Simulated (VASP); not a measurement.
Method: revTPSS meta-GGA, VASP's PBE PAW potentials (set 64) (plane waves; VASP).

Input for VASP

File POSCAR:
```
BN
1
    1.2520000000    -2.1685280000     0.0000000000
    1.2520000000     2.1685280000     0.0000000000
    0.0000000000     0.0000000000     6.6600000000
B N
2 2
Direct
  0.3333330000   0.6666670000   0.2500000000
  0.6666670000   0.3333330000   0.7500000000
  0.6666670000   0.3333330000   0.2500000000
  0.3333330000   0.6666670000   0.7500000000
```

INCAR:
```
# general
SYSTEM  = BN
PREC    = Accurate
ENCUT   = 520   # plane-wave cut-off (eV)
LREAL   = .False.
LASPH   = .True.   # aspherical one-centre terms

# electronic loop
EDIFF   = 1E-6   # SCF stop (eV)
NELM    = 100   # most electronic steps
ALGO    = Normal
LMIXTAU = .True.

# smearing
ISMEAR  = 0
SIGMA   = 0.05   # width (eV)

# functional
METAGGA = RTPSS

# ions
IBRION  = 2
NSW     = 60   # most ionic steps
ISIF    = 3   # ions, shape and volume
EDIFFG  = -0.02

# output
LWAVE   = .False.
LCHARG  = .False.
```

KPOINTS:
```
Automatic
0
G
  9 9 3
0 0 0
```

POTCAR, in this order: B N (PBE.64 set). Program: vasp_std.

Energy and stress use the plane-wave basis of the starting cell. Without a dispersion term in the relaxation, distances and binding between the weakly bound layers, chains or molecules are unreliable, and so is what depends on them.

Question: Predict the energy per atom (σ→0), volume per atom.

Answer: 
```
Item                           Result
---------------------  --------------
energy per atom (σ→0)  -9.983 eV/atom
volume per atom          9.57 Å³/atom
```

**OSZICAR**
```
...
DAV:   3    -0.399283973673E+02    0.29631E-02   -0.49112E-03   700   0.641E-01    0.491E-02
DAV:   4    -0.399310267350E+02   -0.26294E-02   -0.89488E-04   620   0.318E-01    0.177E-02
DAV:   5    -0.399311096634E+02   -0.82928E-04   -0.71863E-05   632   0.916E-02    0.865E-03
DAV:   6    -0.399310931977E+02    0.16466E-04   -0.39136E-05   696   0.717E-02    0.537E-03
DAV:   7    -0.399311390581E+02   -0.45860E-04   -0.11085E-05   604   0.387E-02    0.242E-03
DAV:   8    -0.399311412068E+02   -0.21486E-05   -0.39634E-06   660   0.200E-02    0.218E-03
DAV:   9    -0.399311418607E+02   -0.65390E-06   -0.12625E-06   520   0.136E-02
  10 F= -.39931142E+02 E0= -.39931142E+02  d E =-.151502E-03
```

The compound is BN in the hex structure. This run relaxes it. Symmetry was kept, so distortions that lower it aren't found.
